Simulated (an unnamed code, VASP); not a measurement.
## One calculation of NiS2, two programs

```
Ni S
1.0
     3.48668    0.00000    0.00000
    -1.74334    3.01955    0.00000
     0.00000    0.00000   32.00000
Ni S
1 2
Direct
  0.00000 0.00000 0.50000
  0.33333 0.66667 0.53354
  0.33333 0.66667 0.46646
```

The cell was built by a generator and needn't be a form met in nature.

Alike in both runs: functional PBE; dispersion D3(BJ); k mesh 15 × 15 × 1; occupations gaussian, width 0.1 eV; no spin polarisation.

The unnamed code relaxed the structure, and its values are those at the end. VASP's run is a single point on that final structure, the one shown.

|  | VASP | unnamed code |
| --- | --- | --- |
| version | VASP 6.6.1 | unnamed code |
| potentials or method | VASP PAW PBE potentials, release 64 (Ni, S) | scalar-relativistic, plane waves, PAW |
| plane-wave cutoff (eV) | 520 | 420 |
| valence electrons in the cell | 22 | 30 |

```csv
,VASP,unnamed code,unnamed code less VASP
gap on the k mesh at the Fermi level (eV),none,none,-
rms of the force components (eV/Å),0.065,0.001,-0.0642
```

A gap of «none» marks a metal or a gap that the smearing closes. With one functional, cell and mesh, what is left measures potentials, basis and numerics. The two sets of potentials don't hold the same shells in valence.

Caveats: the run has no spin polarisation. Spin polarisation is off, so any magnetic state and its effect on volume and gap are missing. With open d or f shells a metallic result of PBE can be an artefact of self-interaction; +U or a hybrid may open a gap.
